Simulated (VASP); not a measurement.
# CsTaCl3 (Pm-3m) in VASP: single point with LDA

Aim: the single point of CsTaCl3 with LDA.

Program: VASP 6.6.1. These are calculated values, not measurements. Logs are shortened: lines on timing, memory, paths and dates and some standing lists are left out, and cuts for length are marked.

## Step 1: The cell of the first run

It takes space group Pm-3m (No. 221, cubic). The conventional cell has a = 4.859 Å, b = 4.859 Å, c = 4.859 Å, α = 90.00°, β = 90.00°, γ = 90.00°. Within 4.5 Å of Cs (site symmetry m-3m) lie 12 Cl at 3.44 Å and 8 Ta at 4.21 Å. Ta (site symmetry m-3m) has 6 Cl at 2.43 Å within 3.2 Å. Cl (site symmetry 4/mmm) has 2 Ta at 2.43 Å within 3.2 Å.

## Step 2: Single point, LDA

Input file INCAR:

```
PREC = Accurate ; ENCUT = 520
EDIFF = 1E-6 ; ISMEAR = 0
SIGMA = 0.08 ; LREAL = False
LASPH = True ; NELM = 100
ALGO = Normal ; ISIF = 2
LWAVE = False ; LCHARG = False
GGA = CA ; NBANDS = 28
```

Input file KPOINTS:

```
regular mesh
0
Gamma
  6 6 6
```

Input file POSCAR:

```
CsTaCl3
1.0
    0.0000000000     -4.8589076900      0.0000000000
    0.0000000000      0.0000000000      4.8589076900
   -4.8589076900      0.0000000000      0.0000000000
Cs Ta Cl
1 1 3
Direct
    0.0000000000      0.0000000000      0.0000000000
    0.5000000000      0.5000000000      0.5000000000
    0.5000000000      0.5000000000      0.0000000000
    0.5000000000      0.0000000000      0.5000000000
    0.0000000000      0.5000000000      0.5000000000
```

Potentials or basis: VASP PAW LDA potentials, release 64 (Cs_sv, Ta_pv, Cl).

Run with:

```sh
cat potpaw_LDA.64/Cs_sv/POTCAR potpaw_LDA.64/Ta_pv/POTCAR potpaw_LDA.64/Cl/POTCAR > POTCAR
mpirun -np 1 vasp_std > vasp.out
```

OUTCAR:

```text
PREC = Accurate
   ENCUT = 520
   EDIFF = 1E-6
   ISMEAR = 0
   LREAL = False
   LASPH = True
   NELM = 100
   ISIF = 2
   GGA = CA

 ion  position               nearest neighbor table
   1  0.000  0.000  0.000-
   2  0.500  0.500  0.500-   3 2.43   4 2.43   5 2.43   3 2.43   4 2.43   5 2.43
   3  0.500  0.500  0.000-   2 2.43   2 2.43
   4  0.500  0.000  0.500-   2 2.43   2 2.43
   5  0.000  0.500  0.500-   2 2.43   2 2.43

  LATTYP: Found a simple cubic cell.
 ALAT       =     4.8589076900

  Lattice vectors:

 A1 = (   0.0000000000,  -4.8589076900,   0.0000000000)
 A2 = (   0.0000000000,   0.0000000000,   4.8589076900)
 A3 = (  -4.8589076900,   0.0000000000,   0.0000000000)

Analysis of symmetry for initial positions (statically):
=====================================================================
 Subroutine PRICEL returns:
 Original cell was already a primitive cell.

 Routine SETGRP: Setting up the symmetry group for a
 simple cubic supercell.

 Subroutine GETGRP returns: Found 48 space group operations
 (whereof 48 operations were pure point group operations)
 out of a pool of 48 trial point group operations.

The static configuration has the point symmetry O_h .

Analysis of symmetry for dynamics (positions and initial velocities):
=====================================================================
 Subroutine PRICEL returns:
 Original cell was already a primitive cell.

 Routine SETGRP: Setting up the symmetry group for a
 simple cubic supercell.

 Subroutine GETGRP returns: Found 48 space group operations
 (whereof 48 operations were pure point group operations)
 out of a pool of 48 trial point group operations.

The dynamic configuration has the point symmetry O_h .

 Subroutine INISYM returns: Found 48 space group operations
 (whereof 48 operations are pure point group operations),
 and found     1 'primitive' translations

----------------------------------------------------------------------------------------

                                     Primitive cell

  volume of cell :     114.7139

  direct lattice vectors                    reciprocal lattice vectors
     0.000000000 -4.858907690  0.000000000     0.000000000 -0.205807573  0.000000000
     0.000000000  0.000000000  4.858907690     0.000000000  0.000000000  0.205807573
    -4.858907690  0.000000000  0.000000000    -0.205807573  0.000000000  0.000000000

  length of vectors
     4.858907690  4.858907690  4.858907690     0.205807573  0.205807573  0.205807573

  position of ions in fractional coordinates (direct lattice)
     0.000000000  0.000000000  0.000000000
     0.500000000  0.500000000  0.500000000
     0.500000000  0.500000000  0.000000000
     0.500000000  0.000000000  0.500000000
     0.000000000  0.500000000  0.500000000

  ion indices of the primitive-cell ions
   primitive index   ion index
                 1           1
                 2           2
                 3           3
                 4           4
                 5           5

----------------------------------------------------------------------------------------

 KPOINTS: regular mesh

Automatic generation of k-mesh.
 Grid dimensions read from file:
 generate k-points for:    6    6    6

 Generating k-lattice:

  Cartesian coordinates                     Fractional coordinates (reciprocal lattice)
     0.000000000 -0.034301262  0.000000000     0.166666667  0.000000000  0.000000000
     0.000000000  0.000000000  0.034301262     0.000000000  0.166666667  0.000000000
    -0.034301262  0.000000000  0.000000000     0.000000000  0.000000000  0.166666667

  Length of vectors
     0.034301262  0.034301262  0.034301262

  Shift w.r.t. Gamma in fractional coordinates (k-lattice)
     0.000000000  0.000000000  0.000000000

 Subroutine IBZKPT returns following result:
 ===========================================

 Found     20 irreducible k-points:

 Following reciprocal coordinates:
            Coordinates               Weight
  0.000000  0.000000  0.000000      1.000000
  0.166667  0.000000  0.000000      6.000000
  0.333333  0.000000  0.000000      6.000000
  0.500000  0.000000  0.000000      3.000000
  0.166667  0.166667  0.000000     12.000000
  0.333333  0.166667  0.000000     24.000000
[... 12 lines left out ...]
  0.500000  0.500000  0.333333      6.000000
  0.500000  0.500000  0.500000      1.000000
   k-points           NKPTS =     20   k-points in BZ     NKDIM =     20   number of bands    NBANDS=     28
   number of dos      NEDOS =    301   number of ions     NIONS =      5
   total plane-waves  NPLWV =  46656
   dimension x,y,z NGX =    36 NGY =   36 NGZ =   36
   dimension x,y,z NGXF=    72 NGYF=   72 NGZF=   72
   ions per type =               1   1   3
   NGX,Y,Z   is equivalent  to a cutoff of  12.32, 12.32, 12.32 a.u.
   NGXF,Y,Z  is equivalent  to a cutoff of  24.63, 24.63, 24.63 a.u.
 SYSTEM =  unknown system
   PREC   = accura    normal or accurate (medium, high low for compatibility)
   ISTART =      0    job   : 0-new  1-cont  2-samecut
   ICHARG =      2    charge: 1-file 2-atom 10-const
   ISPIN  =      1    spin polarized calculation?
   LNONCOLLINEAR =      F non collinear calculations
   LSORBIT =      F    spin-orbit coupling
   LASPH  =      T    aspherical Exc in radial PAW
   ENCUT  =  520.0 eV  38.22 Ry    6.18 a.u.   9.03  9.03  9.03*2*pi/ulx,y,z
   NELM   =    100;   NELMIN=  2; NELMDL= -5     # of ELM steps
   EDIFF  = 0.1E-05   stopping-criterion for ELM
   LREAL  =      F    real-space projection
   EDIFFG = 0.1E-04   stopping-criterion for IOM
   NSW    =      0    number of steps for IOM
   IBRION =     -1    ionic relax: 0-MD 1-quasi-New 2-CG
   NFREE  =      0    steps in history (QN), initial steepest desc. (CG)
   ISIF   =      2    stress and relaxation
   ISYM   =      2    0-nonsym 1-usesym 2-fastsym
   POTIM  = 0.5000    time-step for ionic-motion
   TEBEG  =    0.0;   TEEND  =   0.0 temperature during run
   PSTRESS=    0.0 pullay stress
   NELECT =      41.0000    total number of electrons
   NUPDOWN=      -1.0000    fix difference up-down
   EMIN   =  10.00;   EMAX   =-10.00  energy-range for DOS
   EFERMI =   0.00;   METHOD = LEGACY
   ISMEAR =     0;   SIGMA  =   0.08  broadening in eV -4-tet -1-fermi 0-gaus
   EFERMI_NEDOS =   21; number of points for ismear=-14 and -15
   IALGO  =     38    algorithm
   IMIX   =      4    mixing-type and parameters
     AMIX     =   0.40;   BMIX     =  1.00
     AMIX_MAG =   1.60;   BMIX_MAG =  1.00
  volume/ion in A,a.u.               =      22.94       154.83
  Fermi-wavevector in a.u.,A,eV,Ry     =   1.161798  2.195481 18.364813  1.349776
  Thomas-Fermi vector in A             =   2.298367
   LORBIT       =      0    0 simple, 1 ext, 2 COOP (PROOUT), +10 PAW based schemes
   GGA     = CA    functional components
   LHFCALC =     F    Hartree Fock is set to
   AEXX    =    0.0000 exact exchange contribution
   IVDW    =     0    specifies the selected vdW correction
   LEPSILON=     F    determine dielectric tensor
   LRPA    =     F    only Hartree local field effects (RPA)
 non-spin polarized calculation
 Gauss-broadening in eV      SIGMA  =   0.08
  energy-cutoff  :      520.00
  volume of cell :      114.71
 maximum number of plane-waves:      3136
   NGX = 19   NGY = 19   NGZ = 19

 number of electron      40.9999996 magnetization

 Free energy of the ion-electron system (eV)
  ---------------------------------------------------
  ext. energy  EPLUGINS =         0.00000000
  ---------------------------------------------------
  free energy    TOTEN  =       -26.02188224 eV

  energy without entropy =      -26.00269340  energy(sigma->0) =      -26.01228782

 E-fermi :   5.8667     XC(G=0): -10.1729

 val. band max:        5.8249322352   @ k =   0.3333   0.3333   0.1667
 cond. band min:       5.9039125926   @ k =   0.5000   0.3333   0.1667
 fundamental gap:      0.0789803574
 Fermi energy:         5.8667498388

 k-point     1 :       0.0000    0.0000    0.0000
  band No.  band energies     occupation
      1     -29.6426      2.00000
      2     -29.6426      2.00000
      3     -29.6426      2.00000
      4     -16.9923      2.00000
      5     -12.6968      2.00000
      6     -11.9564      2.00000
[... 20 lines left out ...]
     27       7.3737      0.00000
     28       8.0597      0.00000

 k-point     2 :       0.1667    0.0000    0.0000
  band No.  band energies     occupation
      1     -29.6461      2.00000
      2     -29.6425      2.00000
      3     -29.6425      2.00000
      4     -16.9821      2.00000
      5     -12.6545      2.00000
      6     -11.9531      2.00000
[... 20 lines left out ...]
     27       8.1154      0.00000
     28       8.5708      0.00000

 k-point     3 :       0.3333    0.0000    0.0000
  band No.  band energies     occupation
      1     -29.6533      2.00000
      2     -29.6424      2.00000
      3     -29.6424      2.00000
      4     -16.9615      2.00000
      5     -12.5927      2.00000
      6     -11.9464      2.00000
[... 20 lines left out ...]
     27       9.4373      0.00000
     28       9.5719      0.00000

 k-point     4 :       0.5000    0.0000    0.0000
  band No.  band energies     occupation
      1     -29.6568      2.00000
      2     -29.6423      2.00000
      3     -29.6423      2.00000
      4     -16.9511      2.00000
      5     -12.5742      2.00000
      6     -11.9431      2.00000
[... 454 lines left out ...]
     27      10.1469      0.00000
     28      10.6692      0.00000

 k-point    19 :       0.5000    0.5000    0.3333
  band No.  band energies     occupation
      1     -29.6563      2.00000
      2     -29.6563      2.00000
      3     -29.6527      2.00000
      4     -16.9142      2.00000
      5     -11.9359      2.00000
      6     -11.8314      2.00000
[... 20 lines left out ...]
     27      10.0825      0.00000
     28      10.9975      0.00000

 k-point    20 :       0.5000    0.5000    0.5000
  band No.  band energies     occupation
      1     -29.6562      2.00000
      2     -29.6562      2.00000
      3     -29.6562      2.00000
      4     -16.9100      2.00000
      5     -11.8220      2.00000
      6     -11.8220      2.00000
[... 20 lines left out ...]
     27      11.3735      0.00000
     28      11.3735      0.00000

------------------------ aborting loop because EDIFF is reached ----------------------------------------

  FORCE on cell =-STRESS in cart. coord.  units (eV):
  Direction    XX          YY          ZZ          XY          YZ          ZX
  --------------------------------------------------------------------------------------
  -------------------------------------------------------------------------------------
  Total        0.5365484      0.5365484      0.5365484     -0.0000000      0.0000000     -0.0000000
  in kB        7.4938245      7.4938245      7.4938245     -0.0000000      0.0000000     -0.0000000
  external PRESSURE =       7.4938245 kB  Pullay stress =       0.0000000 kB

 VOLUME and BASIS-vectors are now :
 -----------------------------------------------------------------------------
  energy-cutoff  :      520.00
  volume of cell :      114.71
      direct lattice vectors                 reciprocal lattice vectors
     0.000000000 -4.858907690  0.000000000     0.000000000 -0.205807573  0.000000000
     0.000000000  0.000000000  4.858907690     0.000000000  0.000000000  0.205807573
    -4.858907690  0.000000000  0.000000000    -0.205807573  0.000000000  0.000000000

 POSITION                                       TOTAL-FORCE (eV/Angst)
 -----------------------------------------------------------------------------------
      0.00000      0.00000      0.00000         0.000000      0.000000      0.000000
     -2.42945     -2.42945      2.42945         0.000000      0.000000      0.000000
      0.00000     -2.42945      2.42945         0.000000      0.000000      0.000000
     -2.42945     -2.42945      0.00000         0.000000      0.000000      0.000000
     -2.42945      0.00000      2.42945         0.000000      0.000000      0.000000
 -----------------------------------------------------------------------------------
    total drift:                               -0.000000     -0.000000      0.000000

  FREE ENERGIE OF THE ION-ELECTRON SYSTEM (eV)
  ---------------------------------------------------
  free  energy   TOTEN  =       -26.0218822382 eV

  energy  without entropy=      -26.0026933960  energy(sigma->0) =      -26.01228782
```

Wall time 17 s (1 thread of Intel Xeon 6975P-C (Granite Rapids), shared host); peak memory 0.21 GiB.

Results:

```
Free energy            : -26.0219 eV
Pressure               : 0.7 GPa
Band gap on the k mesh : zero (an odd number of electrons rules out a gap without spin polarisation)
```

Levels at points of the mesh, in eV from the Fermi level:
| k point | band 17 | band 18 | band 19 | band 20 | band 21 | band 22 | band 23 | band 24 |
| --- | --- | --- | --- | --- | --- | --- | --- | --- |
| (0.00, 0.00, 0.00) | -4.93 | -4.93 | -4.93 | -1.73 | -1.73 | -1.73 | 0.47 | 0.47 |
| (0.50, 0.00, 0.00) | -5.97 | -5.38 | -5.38 | -1.58 | 0.33 | 0.33 | 0.52 | 1.13 |
| (0.50, 0.50, 0.00) | -5.52 | -5.52 | -4.72 | 0.38 | 0.38 | 0.79 | 1.29 | 3.88 |
| (0.50, 0.50, 0.50) | -4.69 | -4.69 | -4.69 | 1.51 | 1.51 | 1.51 | 2.33 | 2.33 |

Caveat: spin-orbit coupling is left out, which moves the levels of the heavy elements; an odd number of electrons without spin polarisation forces a metal; a magnetic or distorted state may lie lower.

The gap in the log of VASP goes by the Fermi energy; the results here count the filled bands.